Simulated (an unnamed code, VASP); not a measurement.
## AlN: VASP beside the unnamed code

Wanted: the spread between two codes on one cell, functional and k mesh. The cell is taken from a series of runs on this material, whose earlier steps may have relaxed, scaled, displaced or heated it; both programs get it as it stands.

Method: plane waves, with VASP 6.6.1 beside it; HSE06, in the unnamed code.

## (1) Starting point

It takes space group P6_3mc (No. 186, hexagonal). The conventional cell has a = 3.051 Å, b = 3.051 Å, c = 5.041 Å, α = 90.00°, β = 90.00°, γ = 120.00°. Nearest to Al lie 4 N at 1.87 to 1.90 Å. N has 4 Al at 1.87 to 1.90 Å nearest. Farther neighbours and most contacts between anions are not listed.

Coordinates:

```cif
data_structure
_symmetry_space_group_name_H-M 'P 1'
_symmetry_Int_Tables_number 1
_cell_length_a 3.0512
_cell_length_b 3.0512
_cell_length_c 5.0407
_cell_angle_alpha 90.000
_cell_angle_beta 90.000
_cell_angle_gamma 120.000
_cell_volume 40.64
loop_
_atom_site_label
_atom_site_type_symbol
_atom_site_fract_x
_atom_site_fract_y
_atom_site_fract_z
_atom_site_occupancy
Al1 Al 0.33333 0.66667 0.99803 1
Al2 Al 0.66667 0.33333 0.49803 1
N3 N 0.66667 0.33333 0.12191 1
N4 N 0.33333 0.66667 0.62191 1
```

## (2) VASP: single point, HSE06

A single point takes one fixed geometry, so differences don't come from the geometry; what else differs is listed under the comparison.

Lines of VASP's logs that name or quote its potential files are left out.

The run reads the wave functions of an earlier VASP run, which isn't shown here.

File INCAR:

```
SYSTEM = AlN
PREC = Accurate
ENCUT = 520
EDIFF = 1E-06
NELM = 100
ISMEAR = -1
SIGMA = 0.02
LREAL = .FALSE.
ALGO = Normal
LHFCALC = .TRUE.
AEXX = 0.25
GGA = PE
HFSCREEN = 0.208
LASPH = .TRUE.
NBANDS = 14
PRECFOCK = Fast
LORBIT = 11
LWAVE = .FALSE.
LCHARG = .FALSE.
KPAR = 8
ISIF = 2
```

File POSCAR:

```
AlN
1.0
    3.0512084400      0.0000000000      0.0000000000
   -1.5256042200      2.6424240213      0.0000000000
    0.0000000000      0.0000000000      5.0406811308
Al N
2 2
Direct
    0.3333333333      0.6666666667      0.9980285401
    0.6666666667      0.3333333333      0.4980285401
    0.6666666667      0.3333333333      0.1219094599
    0.3333333333      0.6666666667      0.6219094599
```

File KPOINTS:

```
Automatic mesh
0
Gamma
7 7 4
0 0 0
```

The projector-augmented-wave data sets are Al and N (PBE family, release 64).

Run with:

```bash
mpirun -np 8 vasp_std
```

Numbers of over 12 decimals in the logs are rounded to 6 here.

Output:

```text
[banner, memory and clock lines left out]
running    8 mpi-ranks, on    1 nodes
 distrk:  each k-point on    1 cores,    8 groups
 distr:  one band on    1 cores,    1 groups

 POSCAR found type information on POSCAR AlN
 POSCAR found :  2 types and       4 ions
|                                                                             |
|           W    W    AA    RRRRR   N    N  II  N    N   GGGG   !!!           |
|           W    W   A  A   R    R  NN   N  II  NN   N  G    G  !!!           |
|           W    W  A    A  R    R  N N  N  II  N N  N  G       !!!           |
|           W WW W  AAAAAA  RRRRR   N  N N  II  N  N N  G  GGG   !            |
|           WW  WW  A    A  R   R   N   NN  II  N   NN  G    G                |
|           W    W  A    A  R    R  N    N  II  N    N   GGGG   !!!           |
|                                                                             |
|     For optimal performance we recommend to set                             |
|       NCORE = 2 up to number-of-cores-per-socket                            |
|     NCORE specifies how many cores store one orbital (NPAR=cpu/NCORE).      |
|     This setting can greatly improve the performance of VASP for DFT.       |
|     The default, NCORE=1 might be grossly inefficient on modern             |
|     multi-core architectures or massively parallel machines. Do your        |
|     Unfortunately you need to use the default for GW and RPA                |
|     calculations (for HF NCORE is supported but not extensively tested      |
|     yet).                                                                   |
|                                                                             |

 LDA part: xc-table for (Slater+PW92), standard interpolation
 found WAVECAR, reading the header
 POSCAR, INCAR and KPOINTS ok, starting setup
 FFT: planning ... GRIDC
 FFT: planning ... GRID_SOFT
 FFT: planning ... GRID
 reading WAVECAR
 the WAVECAR file was read successfully
 initial charge from wavefunction
 entering main loop
       N       E                     dE             d eps       ncg     rms          rms(c)
DAV:   1    -0.348511995616E+02   -0.34851E+02   -0.91935E-01   960   0.675E+00    0.127E+01
DAV:   2    -0.348569722816E+02   -0.57727E-02   -0.13646E-02   872   0.936E-01    0.831E+00
DAV:   3    -0.348558629798E+02    0.11093E-02   -0.29905E-04   852   0.165E-01    0.499E+00
DAV:   4    -0.348554485222E+02    0.41446E-03   -0.12015E-04   864   0.823E-02    0.293E+00
DAV:   5    -0.348553213050E+02    0.12722E-03   -0.34672E-05   870   0.448E-02    0.169E+00
DAV:   6    -0.348552770555E+02    0.44250E-04   -0.96519E-06   966   0.273E-02    0.971E-01
DAV:   7    -0.348552631407E+02    0.13915E-04   -0.34714E-06   840   0.177E-02    0.562E-01
DAV:   8    -0.348552584887E+02    0.46520E-05   -0.11232E-06   516   0.104E-02    0.329E-01
DAV:   9    -0.348552573325E+02    0.11562E-05   -0.58867E-07   486   0.741E-03    0.189E-01
DAV:  10    -0.348552569458E+02    0.38667E-06   -0.23965E-07   462   0.433E-03
   1 F= -.34855257E+02 E0= -.34855257E+02  d E =-.298504E-11
```

OUTCAR, selected parts (step 2):

```text
ion  position               nearest neighbor table
   1  0.333  0.667  0.998-   3 1.87   3 1.87   3 1.87   4 1.90   2 3.07   2 3.07   2 3.07   2 3.07
                             2 3.07   2 3.07
   2  0.667  0.333  0.498-   4 1.87   4 1.87   4 1.87   3 1.90   1 3.07   1 3.07   1 3.07   1 3.07
                             1 3.07   1 3.07
   3  0.667  0.333  0.122-   1 1.87   1 1.87   1 1.87   2 1.90
   4  0.333  0.667  0.622-   2 1.87   2 1.87   2 1.87   1 1.90

  LATTYP: Found a hexagonal cell.
 ALAT       =     3.0512084400
 C/A-ratio  =     1.6520277883

 Subroutine GETGRP returns: Found 12 space group operations
 (whereof  6 operations were pure point group operations)

The static configuration has the point symmetry C_3v.
 The point group associated with its full space group is C_6v.

 Found     24 irreducible k-points:

   k-points           NKPTS =     24   k-points in BZ     NKDIM =    196   number of bands    NBANDS=     14

   dimension x,y,z NGX =    24 NGY =   24 NGZ =   40
   dimension x,y,z NGXF=    48 NGYF=   48 NGZF=   80

   ENCUT  =  520.0 eV  38.22 Ry    6.18 a.u.   5.67  5.67  9.37*2*pi/ulx,y,z

   NELECT =      16.0000    total number of electrons

 k-points in reciprocal lattice and weights: Automatic mesh
   0.00000000  0.00000000  0.00000000       0.005
   0.14285714  0.00000000  0.00000000       0.031
   0.28571429  0.00000000  0.00000000       0.031
   0.42857143  0.00000000  0.00000000       0.031
   0.14285714  0.14285714  0.00000000       0.031
   0.28571429  0.14285714  0.00000000       0.061
   0.42857143  0.14285714  0.00000000       0.031
   0.28571429  0.28571429  0.00000000       0.031
   0.00000000  0.00000000  0.25000000       0.010
[...]
0.42857143  0.14285714  0.50000000       0.031
   0.28571429  0.28571429  0.50000000       0.031

  exchange ACFDT corr.  =         0.00000000  see jH, gK, PRB 81, 115126

 average (electrostatic) potential at core
       1 -67.3259       2 -67.3259       3 -54.5830       4 -54.5830

 E-fermi :   5.7855

 k-point     1 :       0.0000    0.0000    0.0000
  band No.  band energies     occupation
    ...
      4       4.7073      2.00000
      5       4.7073      2.00000
      6       5.2978      2.00000
      7       5.3454      2.00000
      8       5.3454      2.00000
      9      11.2631      0.00000
     10      14.1848      0.00000
     11      17.9796      0.00000
     12      18.8028      0.00000
     13      18.8028      0.00000
    ...

 k-point     2 :       0.1429    0.0000    0.0000
  band No.  band energies     occupation
    ...
      4       3.4824      2.00000
      5       4.2371      2.00000
      6       4.3663      2.00000
      7       5.1909      2.00000
      8       5.2678      2.00000
      9      12.2930      0.00000
     10      15.1325      0.00000
     11      16.7318      0.00000
     12      17.4162      0.00000
     13      19.6147      0.00000
    ...

 k-point     3 :       0.2857    0.0000    0.0000
  band No.  band energies     occupation
    ...
      4       1.2330      2.00000
      5       2.3579      2.00000
      6       3.7705      2.00000
      7       4.7344      2.00000
      8       5.0031      2.00000
      9      13.4003      0.00000
     10      14.2159      0.00000
     11      15.1919      0.00000
     12      17.9479      0.00000
     13      18.9755      0.00000
    ...

  Total        2.0815311      2.0815311     -0.5322596      0.0000000     -0.0000000     -0.0000000
  in kB       82.0596897     82.0596897    -20.9831395      0.0000000     -0.0000000     -0.0000000
  external PRESSURE =      47.7120800 kB  Pullay stress =       0.0000000 kB

  energy-cutoff  :      520.00
  volume of cell :       40.64
      direct lattice vectors                 reciprocal lattice vectors
     3.051208440  0.000000000  0.000000000     0.327738999  0.189220199  0.000000000
    -1.525604220  2.642424021  0.000000000     0.000000000  0.378440399  0.000000000
     0.000000000  0.000000000  5.040681131     0.000000000  0.000000000  0.198385888

 POSITION                                       TOTAL-FORCE (eV/Angst)
 -----------------------------------------------------------------------------------
     -0.00000      1.76162      5.03074         0.000000      0.000000      0.020246
      1.52560      0.88081      2.51040        -0.000000      0.000000      0.020246
      1.52560      0.88081      0.61451        -0.000000      0.000000     -0.020246
     -0.00000      1.76162      3.13485         0.000000      0.000000     -0.020246
 -----------------------------------------------------------------------------------
    total drift:                               -0.000000     -0.000000      0.000461

  FREE ENERGIE OF THE ION-ELECTRON SYSTEM (eV)
  ---------------------------------------------------
  free  energy   TOTEN  =       -34.8552569458 eV

  energy  without entropy=      -34.8552569458  energy(sigma->0) =      -34.85525695

 total charge
# of ion       s       p       d       tot
------------------------------------------
    1        0.427   0.473   0.000   0.899
    2        0.427   0.473   0.000   0.899
    3        1.225   2.674   0.000   3.899
    4        1.225   2.674   0.000   3.899
--------------------------------------------------
tot          3.303   6.293   0.000   9.597

[... 3 further parts left out ...]
```

The run ends at a pressure of 4.77 GPa, with forces up to 0.020 eV/Å.

[end of part 1 of 2]

[Lines on the potential files, build, host, timing and source positions are cut from VASP's logs without a mark.]

[Logs are printed without paths, hosts, clocks, repeated set-up lines and the standing remarks that a program may print on its own settings, such as how far it seeks lower states.]

[Hosts, paths, dates, database ids (printed as entryN), source tags and the programs' standing remarks are cut or masked in the printed files.]

[VASP runs that did not converge can be left out without a line of their own.]
